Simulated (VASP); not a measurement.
Data:

```
Y
1.0
    1.80045    -3.11848     0.00000
    1.80045     3.11848     0.00000
    0.00000     0.00000     5.54419
Y
2
Direct
  0.33333   0.66667   0.25000
  0.66667   0.33333   0.75000
```

The numbers are results of PBEsol GGA, VASP's PBE PAW potentials (set 64) (plane waves; VASP), not measurements. Numerical set-up: 480 eV cut-off, 18×18×8 Γ-centred mesh, first-order Methfessel-Paxton smearing of 0.10 eV, potentials Y_sv.

Each row applies one change to this cell, which was relaxed at other settings and keeps the small stress of the first row; at a fixed cut-off the stress holds a Pulay part, so it need not integrate to ΔE exactly. Stress is in GPa, positive when the cell is compressed.

| change | ΔE (meV/atom) | σxx | σyy | σzz | largest shear component, with its sign (GPa) | largest force (eV/Å) |
|---|---|---|---|---|---|---|
| none | 0.0 | -0.05 | -0.05 | 0.36 | 0.00 | 0.000 |
| isotropic strain of +0.5 % | 0.6 | -0.67 | -0.67 | -0.30 | 0.00 | 0.000 |
| isotropic strain of -0.5 % | 1.3 | 0.60 | 0.60 | 1.04 | 0.00 | 0.000 |
| isotropic strain of +1.0 % | 3.0 | -1.26 | -1.26 | -0.91 | 0.00 | 0.000 |
| isotropic strain of -1.0 % | 4.5 | 1.27 | 1.27 | 1.76 | 0.00 | 0.000 |
| isotropic strain of +1.5 % | 7.3 | -1.83 | -1.83 | -1.50 | 0.00 | 0.000 |
| isotropic strain of -1.5 % | 9.6 | 1.97 | 1.97 | 2.51 | 0.00 | 0.000 |
| isotropic strain of +2.0 % | … | … | … | … | … | … |
| isotropic strain of -2.0 % | 16.8 | 2.71 | 2.71 | 3.31 | 0.00 | 0.000 |
| isotropic strain of +2.5 % | 20.9 | -2.89 | -2.89 | -2.58 | 0.00 | 0.000 |
| isotropic strain of -2.5 % | 26.1 | 3.48 | 3.48 | 4.14 | 0.00 | 0.000 |
| isotropic strain of +3.0 % | 30.2 | -3.38 | -3.38 | -3.08 | 0.00 | 0.000 |
| isotropic strain of -3.0 % | … | … | … | … | … | … |

### Question
Fill in the missing entries.

### Answer

- isotropic strain of +2.0 %, ΔE (meV/atom): 13.2
- isotropic strain of +2.0 %, σxx: -2.37
- isotropic strain of +2.0 %, σyy: -2.37
- isotropic strain of +2.0 %, σzz: -2.05
- isotropic strain of +2.0 %, largest shear component, with its sign (GPa): 0.00
- isotropic strain of +2.0 %, largest force (eV/Å): 0.000
- isotropic strain of -3.0 %, ΔE (meV/atom): 37.5
- isotropic strain of -3.0 %, σxx: 4.29
- isotropic strain of -3.0 %, σyy: 4.29
- isotropic strain of -3.0 %, σzz: 5.02
- isotropic strain of -3.0 %, largest shear component, with its sign (GPa): 0.00
- isotropic strain of -3.0 %, largest force (eV/Å): 0.000

Failed runs are left out, and for metals the shear rows, which the mesh's noise covers.

The compound is Y in the hcp structure.
